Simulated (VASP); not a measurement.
# MnO2 (P-3m1) in VASP: notebook, part 2 of 2

VASP 6.6.1. The steps go on from the part before.

## Step 4: Relaxation of shape and atoms at fixed volume, PBE+U, collinear spin, ferromagnetic start (13.02 Å³/atom)

This run uses another cell than the first one, of 13.02 Å³/atom.

INCAR

```
SYSTEM = MnO2
  PREC = Accurate
  ENCUT = 600
  EDIFF = 1E-6
  ISMEAR = 0
  SIGMA = 0.05
  LREAL = .False.
  LASPH = .True.
  NELM = 150
  ALGO = Normal
  ISIF = 4
  LWAVE = .False.
  LCHARG = .False.
  ISPIN = 2
  MAGMOM = 3.15 -0.15 -0.15
  LORBIT = 11
  LMAXMIX = 4
  LDAU = .True.
  LDAUTYPE = 2
  LDAUL = 2 -1
  LDAUU = 3.9 0
  LDAUJ = 0 0
  LDAUPRINT = 1
  GGA = PE
  IBRION = 2
  NSW = 60
  EDIFFG = -0.01
```

KPOINTS

```
regular mesh
0
Gamma
  10 10 6
  0 0 0
```

POSCAR

```
MnO2
1.0
    2.8981930478      0.0000000000      0.0000000000
   -1.4490965239      2.5099088044      0.0000000000
    0.0000000000      0.0000000000      5.3677024060
Mn O
1 2
Direct
    0.0000000000      0.0000000000      0.0000000000
    0.3333333333      0.6666666667      0.1762053749
    0.6666666667      0.3333333333      0.8237946251
```

Potentials or basis: VASP PAW PBE potentials, release 64 (Mn_pv, O).

Run with:

```sh
> cat potpaw_PBE.64/Mn_pv/POTCAR potpaw_PBE.64/O/POTCAR > POTCAR
> mpirun -np 1 vasp_std > vasp.out
```

OUTCAR:

```text
SYSTEM = MnO2
   PREC = Accurate
   ENCUT = 600
   EDIFF = 1E-6
   ISMEAR = 0
   LREAL = .False.
   LASPH = .True.
   NELM = 150
   ISIF = 4
   ISPIN = 2
   LORBIT = 11
   GGA = PE
   IBRION = 2
   NSW = 60
   EDIFFG = -0.01

 ion  position               nearest neighbor table
   1  0.000  0.000  0.000-   2 1.92   3 1.92   2 1.92   3 1.92   3 1.92   2 1.92
   2  0.333  0.667  0.176-   1 1.92   1 1.92   1 1.92
   3  0.667  0.333  0.824-   1 1.92   1 1.92   1 1.92

  LATTYP: Found a hexagonal cell.
 ALAT       =     2.8981930478
 C/A-ratio  =     1.8520858747

  Lattice vectors:

 A1 = (   2.8981930478,   0.0000000000,   0.0000000000)
 A2 = (  -1.4490965239,   2.5099088044,   0.0000000000)
 A3 = (   0.0000000000,   0.0000000000,   5.3677024060)

Analysis of symmetry for initial positions (statically):
[... 381 lines left out ...]
  ---------------------------------------------------
  free energy    TOTEN  =       -21.26360184 eV

  energy without entropy =      -21.26360184  energy(sigma->0) =      -21.26360184

 E-fermi :   1.0821     XC(G=0):  -9.6011

 val. band max:        0.7850492779   @ k =   0.2000   0.1000   0.0000
 cond. band min:       2.5821158043   @ k =   0.0000   0.3000   0.3333
 fundamental gap:      1.7970665264
 Fermi energy:         1.0821091603

 spin component 1

 k-point     1 :       0.0000    0.0000    0.0000
  band No.  band energies     occupation
      1     -49.2526      1.00000
      2     -49.2526      1.00000
      3     -49.2525      1.00000
      4     -17.5534      1.00000
      5     -15.4553      1.00000
      6      -5.1037      1.00000
[... 985 lines left out ...]
  FREE ENERGIE OF THE ION-ELECTRON SYSTEM (eV)
  ---------------------------------------------------
  free  energy   TOTEN  =       -21.2636018406 eV

  energy  without entropy=      -21.2636018406  energy(sigma->0) =      -21.26360184

 reached required accuracy - stopping structural energy minimisation

 total charge

# of ion       s       p       d       tot
------------------------------------------
    1        0.341   6.431   4.816  11.588
    2        1.578   3.402   0.000   4.980
    3        1.578   3.402   0.000   4.980
--------------------------------------------------
tot          3.497  13.234   4.816  21.547

 magnetization (x)

# of ion       s       p       d       tot
------------------------------------------
    1        0.032   0.042   3.169   3.243
    2        0.002  -0.131   0.000  -0.129
    3        0.002  -0.131   0.000  -0.129
--------------------------------------------------
tot          0.036  -0.220   3.169   2.985
```

CONTCAR:

```text
MnO2
   1.00000000000000
     2.9211151884489168   -0.0000000000000000   -0.0000000000000000
    -1.4605575942244584    2.5297599605058130   -0.0000000000000000
    -0.0000000000000000    0.0000000000000000    5.2837916568375478
  Mn              O
     1     2
Direct
     0.0000000000000000    0.0000000000000000    0.0000000000000000
     0.3333333332999970    0.6666666667000030    0.1809326168399094
     0.6666666667000030    0.3333333332999970    0.8190673831600908

  0.00000000E+00  0.00000000E+00  0.00000000E+00
  0.00000000E+00  0.00000000E+00  0.00000000E+00
  0.00000000E+00  0.00000000E+00  0.00000000E+00
```

Run time: 4.3 min. Hardware: 1 thread of Intel Xeon Platinum 8259CL at 2.50GHz (Skylake/Cascade Lake), shared host; peak memory 0.25 GiB.

What came out:

```yaml
Free_energy: -21.2636 eV
Energy_gained_by_relaxing: 3.7 meV/atom
Ionic_steps: 5
Pressure_after_relaxing: -0.3 GPa
Largest_force_after_relaxing: 0.004 eV/Å
Band_gap_on_the_k_mesh: 1.80 eV (least direct gap 1.97 eV)
Net_moment: 3.00 μB per cell
Site_moments: Mn +3.24; O -0.13 μB
Valence_electrons_inside_the_program's_atomic_spheres: Mn 11.59; O 4.98
```

Forces on the atoms (eV/Å):
```
Mn   0.000  0.000  0.000
O    0.000  0.000  0.004
O    0.000  0.000 -0.004
```

The path:
```csv
step,energy change (eV),largest force (eV/Å),pressure (GPa),volume (Å³)
1,0.0000,0.3515,3.31,39.05
2,-0.0083,0.0711,1.33,39.05
3,-0.0091,0.0457,0.52,39.05
4,-0.0106,0.0203,0.11,39.05
5,-0.0110,0.0038,-0.28,39.05
```

Final structure:
```cif
data_structure
_symmetry_space_group_name_H-M 'P 1'
_symmetry_Int_Tables_number 1
_cell_length_a 2.9211
_cell_length_b 2.9211
_cell_length_c 5.2838
_cell_angle_alpha 90.000
_cell_angle_beta 90.000
_cell_angle_gamma 120.000
_cell_volume 39.05
loop_
_atom_site_label
_atom_site_type_symbol
_atom_site_fract_x
_atom_site_fract_y
_atom_site_fract_z
_atom_site_occupancy
Mn1 Mn 0.00000 0.00000 0.00000 1
O1 O 0.33333 0.66667 0.18093 1
O2 O 0.66667 0.33333 0.81907 1
```

Eigenvalues of the final occupation matrices:
```csv
site,spin,trace,eigenvalues
site 1 d,1,4.01,0.56 0.56 0.96 0.96 0.96
site 1 d,2,0.84,0.07 0.07 0.07 0.31 0.31
```

Caveat: a cell with one magnetic atom can't hold antiferromagnetic order, which such compounds often take.

## Step 5: Relaxation of shape and atoms at fixed volume, PBE+U, collinear spin, ferromagnetic start (13.09 Å³/atom)

This run uses another cell than the first one, of 13.09 Å³/atom.

INCAR

```
PREC     = Accurate       # precision mode
ENCUT    = 600            # plane-wave cutoff, eV
EDIFF    = 1E-6           # SCF threshold, eV
ISMEAR   = 0              # smearing method
SIGMA    = 0.05           # smearing width, eV
LREAL    = False          # projectors in reciprocal space
LASPH    = True           # aspherical terms in the spheres
NELM     = 150            # most SCF steps
ALGO     = Normal         # electronic algorithm
ISIF     = 4              # what is computed and relaxed
LWAVE    = False          # write WAVECAR
LCHARG   = False          # write CHGCAR
ISPIN    = 2              # spin polarisation
MAGMOM   = 3.15 -0.15 -0.15 # initial moments
LORBIT   = 11             # projections on sites
LMAXMIX  = 4              # l up to which the mixer works
LDAU     = True           # DFT+U
LDAUTYPE = 2            
LDAUL    = 2 -1           # shell
LDAUU    = 3.9 0          # U, eV
LDAUJ    = 0 0          
LDAUPRINT= 1            
GGA      = PE             # functional
IBRION   = 2              # ionic algorithm
NSW      = 60             # ionic steps
EDIFFG   = -0.01          # ionic threshold
```

KPOINTS

```
regular mesh
0
Gamma
  10 10 6
```

POSCAR

```
MnO2
1.0
    2.9371254460      0.0000000000      0.0000000000
   -1.4685627230      2.5436252503      0.0000000000
    0.0000000000      0.0000000000      5.2547859778
Mn O
1 2
Direct
    0.0000000000      0.0000000000      0.0000000000
    0.3333333333      0.6666666667      0.1821724361
    0.6666666667      0.3333333333      0.8178275639
```

Run with:

```sh
> cat potpaw_PBE.64/Mn_pv/POTCAR potpaw_PBE.64/O/POTCAR > POTCAR
> mpirun -np 1 vasp_std > vasp.out
```

Run time: 3.9 min. Hardware: 1 thread of Intel Xeon Platinum 8259CL at 2.50GHz (Skylake/Cascade Lake), shared host; peak memory 0.24 GiB.

The run converged. Its results:

```yaml
Free_energy: -21.2639 eV
Energy_gained_by_relaxing: 1.2 meV/atom
Ionic_steps: 5
Pressure_after_relaxing: -0.2 GPa
Largest_force_after_relaxing: 0.005 eV/Å
Band_gap_on_the_k_mesh: 1.81 eV (least direct gap 1.99 eV)
Net_moment: 3.00 μB per cell
Site_moments: Mn +3.24; O -0.13 μB
Valence_electrons_inside_the_program's_atomic_spheres: Mn 11.59; O 4.98
```

Forces in eV/Å, atoms in the order of the input:
```
Mn   0.000  0.000  0.000
O    0.000  0.000  0.005
O    0.000  0.000 -0.005
```

The path:
| step | energy change (eV) | largest force (eV/Å) | pressure (GPa) | volume (Å³) |
| --- | --- | --- | --- | --- |
| 1 | 0.0000 | 0.1251 | -2.02 | 39.26 |
| 2 | -0.0022 | 0.0473 | -1.27 | 39.26 |
| 3 | -0.0031 | 0.0339 | -0.45 | 39.26 |
| 4 | -0.0031 | 0.0541 | -0.21 | 39.26 |
| 5 | -0.0035 | 0.0049 | -0.18 | 39.26 |

Final structure:
```xyz
3
Lattice="2.9201 0.0000 0.0000 -1.4600 2.5289 0.0000 0.0000 0.0000 5.3163" Properties=species:S:1:pos:R:3 pbc="T T T"
Mn   -1.4600    2.5289    0.0000
O     0.0000    1.6859    0.9563
O     1.4600    0.8430    4.3600
```

Levels at points of the mesh, in eV from the valence-band top:
Spin up:
| k point | band 10 | band 11 | band 12 | band 13 | band 14 | band 15 | band 16 | band 17 |
| --- | --- | --- | --- | --- | --- | --- | --- | --- |
| (0.00, 0.00, 0.00) | -3.46 | -0.72 | -0.45 | -0.44 | -0.44 | 3.13 | 3.13 | 7.16 |
| (0.50, 0.00, 0.00) | -3.09 | -2.51 | -1.92 | -1.43 | -1.11 | 2.31 | 2.98 | 11.97 |
| (0.00, 0.00, 0.50) | -3.46 | -1.00 | -0.49 | -0.45 | -0.45 | 3.14 | 3.14 | 8.96 |
| (0.50, 0.00, 0.50) | -3.09 | -2.48 | -1.90 | -1.51 | -0.91 | 2.31 | 2.96 | 11.52 |
Spin down:
| k point | band 9 | band 10 | band 11 | band 12 | band 13 | band 14 |
| --- | --- | --- | --- | --- | --- | --- |
| (0.00, 0.00, 0.00) | -0.68 | -0.68 | -0.63 | 3.06 | 3.06 | 4.35 |
| (0.50, 0.00, 0.00) | -2.05 | -1.93 | -1.24 | 3.12 | 3.67 | 3.94 |
| (0.00, 0.00, 0.50) | -1.18 | -0.69 | -0.69 | 3.06 | 3.06 | 4.38 |
| (0.50, 0.00, 0.50) | -2.03 | -1.90 | -1.04 | 3.13 | 3.67 | 3.94 |

Eigenvalues of the final occupation matrices:
```csv
site,spin,trace,eigenvalues
site 1 d,1,4.01,0.56 0.56 0.96 0.96 0.96
site 1 d,2,0.84,0.07 0.07 0.07 0.31 0.31
```

Caveat: a cell with one magnetic atom can't hold antiferromagnetic order, which such compounds often take. The state reached can hang on the start; a lower one may exist.

## Step 6: Single point, PBE+U, non-collinear spin, typed start, spin-orbit coupling

This run uses another cell than the first one, of 13.56 Å³/atom.

INCAR

```
SYSTEM = MnO2
PREC = Accurate ; ENCUT = 600
EDIFF = 1E-6 ; ISMEAR = 0
SIGMA = 0.05 ; LREAL = .False.
LASPH = .True. ; NELM = 200
ALGO = Normal ; ISIF = 2
LWAVE = .False. ; LCHARG = .False.
MAGMOM = 1.732 1.732 1.732 0 0 0 0 0 0 ; LORBIT = 11
LSORBIT = .True. ; GGA_COMPAT = .False.
LORBMOM = .True. ; LMAXMIX = 4
LDAU = .True. ; LDAUTYPE = 2
LDAUL = 2 -1 ; LDAUU = 3.9 0
LDAUJ = 0 0 ; LDAUPRINT = 1
GGA = PE ; NBANDS = 40
```

KPOINTS

```
regular mesh
0
Gamma
  5 5 3
  0 0 0
```

POSCAR

```
MnO2
1.0
    2.9203003366      0.0000000000      0.0000000000
   -1.4601501683      2.5290542782      0.0000000000
    0.0000000000      0.0000000000      5.5070216066
Mn O
1 2
Direct
    0.0000000000      0.0000000000      0.0000000000
    0.3333333333      0.6666666667      0.1728657965
    0.6666666667      0.3333333333      0.8271342035
```

Potentials or basis: VASP PAW PBE potentials, release 64 (Mn_sv, O).

Run with:

```sh
> cat potpaw_PBE.64/Mn_sv/POTCAR potpaw_PBE.64/O/POTCAR > POTCAR
> mpirun -np 1 vasp_ncl > vasp.out
```

Wall time 9 min (1 thread of Intel Xeon Platinum 8259CL at 2.50GHz (Skylake/Cascade Lake), shared host); peak memory 0.36 GiB.

The run converged. Its results:

- Free energy: -21.4447 eV
- Pressure: -2.4 GPa
- Largest force: 0.079 eV/Å
- Net moment: 3.00 μB per cell
- Valence electrons inside the program's atomic spheres: Mn 12.69; O 4.99

Forces on the atoms (eV/Å):
```
Mn   0.000  0.000  0.000
O    0.000  0.000 -0.079
O    0.000  0.000  0.079
```

Stress tensor (GPa, compression positive):
```
-2.65  0.00  0.00
 0.00 -2.65  0.00
 0.00  0.00 -1.76
```

Moments on the atoms (μB; x, y, z):
```
Mn   1.79  1.79  1.79
O   -0.06 -0.06 -0.06
O   -0.06 -0.06 -0.06
```

Caveat: the k points lie up to 0.50 Å⁻¹ apart; a cell with one magnetic atom can't hold antiferromagnetic order, which such compounds often take. The state reached can hang on the start; a lower one may exist.

## Step 7: The runs side by side

| task | potentials or basis | spin | cell | k mesh | gap on the mesh (eV) | pressure (GPa) | moment (μB) | relaxed volume (Å³/atom) |
| --- | --- | --- | --- | --- | --- | --- | --- | --- |
| relaxation of shape and atoms at fixed volume | VASP PAW PBE potentials, release 64 (Mn_pv, O) | collinear, ferromagnetic start | relaxed from a = 2.933, b = 2.933, c = 4.904 Å, angles 90.0, 90.0, 120.0°, 3 atoms, atomic positions A | 10 × 10 × 6 | 1.72 | 0.4 | 3.00 | 12.18 |
| relaxation of shape and atoms at fixed volume | VASP PAW PBE potentials, release 64 (Mn_pv, O) | collinear, ferromagnetic start | relaxed from a = 2.914, b = 2.914, c = 5.171 Å, angles 90.0, 90.0, 120.0°, 3 atoms, atomic positions B | 10 × 10 × 6 | 1.77 | -0.2 | 3.00 | 12.68 |
| relaxation of shape and atoms at fixed volume | VASP PAW PBE potentials, release 64 (Mn_pv, O) | collinear, ferromagnetic start | relaxed from a = 2.898, b = 2.898, c = 5.368 Å, angles 90.0, 90.0, 120.0°, 3 atoms, atomic positions C | 10 × 10 × 6 | 1.80 | -0.3 | 3.00 | 13.02 |
| relaxation of shape and atoms at fixed volume | VASP PAW PBE potentials, release 64 (Mn_pv, O) | collinear, ferromagnetic start | relaxed from a = 2.937, b = 2.937, c = 5.255 Å, angles 90.0, 90.0, 120.0°, 3 atoms, atomic positions B | 10 × 10 × 6 | 1.81 | -0.2 | 3.00 | 13.09 |
| single point | VASP PAW PBE potentials, release 64 (Mn_sv, O) | non-collinear, typed start, SOC | a = 2.920, b = 2.920, c = 5.507 Å, angles 90.0, 90.0, 120.0°, 3 atoms, atomic positions D | 5 × 5 × 3 | - | -2.4 | 3.00 | - |

Alike in all rows: level PBE+U; Mn d U = 3.9 eV; cutoff (eV) 600; smearing gaussian 0.05 eV.

Caveats: some runs use coarse meshes; a cell with one magnetic atom can't hold antiferromagnetic order, which such compounds often take.

Total energies depend on the potentials used, so only differences within one code and one set of settings carry meaning.
